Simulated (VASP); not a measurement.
```
Cl2Ge
1.0
    5.95906     0.00000     0.00000
    0.00000     5.95906     0.00000
    0.00000     0.00000     3.83767
Ge Cl
2 4
Cartesian
 -0.01306  -0.01896   0.00169
  2.98963   2.98033   1.92250
  1.82545   1.83882  -0.00028
  4.81835   1.19948   1.92241
  1.15047   4.80037   1.90541
  4.12683   4.09761   0.00475
```

Computed with PBE GGA, VASP's PBE PAW potentials (set 64) (plane waves; VASP). Settings: 300 eV cut-off, 2×2×3 Γ-centred mesh, Fermi-Dirac smearing of 0.14 eV, potentials Ge_d Cl.

At this cut-off the stress carries a Pulay error, which pulls relaxed volumes low. Energy and stress use the plane-wave basis of the starting cell.

**Question.** The ions, cell shape and volume are relaxed. Give the cell that the relaxation ends in.

**Answer.** 
```
Cl2Ge
1.0
    6.23300     0.00142     0.00017
    0.00142     6.23015    -0.00041
    0.00017    -0.00038     3.96043
Ge Cl
2 4
Cartesian
  0.00143   6.22910   0.00137
  3.11927   3.11000   1.97967
  1.86971   1.85463   0.00166
  4.98783   1.26642   1.97739
  1.24549   4.98593   1.97823
  4.36398   4.36244   0.00132
```
Apart from small displacements left over from the displaced start, this is the rutile-type structure, P4_2/mnm (136).

**Question.** How do energy and volume change from the first to the last step?

**Answer.** The energy (σ→0) changes by -95.5 meV/atom and the volume by +12.9 %, in 22 ionic steps.

The structure was generated: GeCl2 was put into an ordered model structure, which need not be its known phase. In the starting cell atoms are displaced from their ideal sites. This run relaxes it. The k-mesh is coarse (spacing up to 0.53 per Å, 2π included), so the numbers may not be converged in it. The run is one of a series of settings (EDIFFG = -0.01, IBRION = 2, ISIF = 3, NSW = 50 against the base run), some of them coarse on purpose.
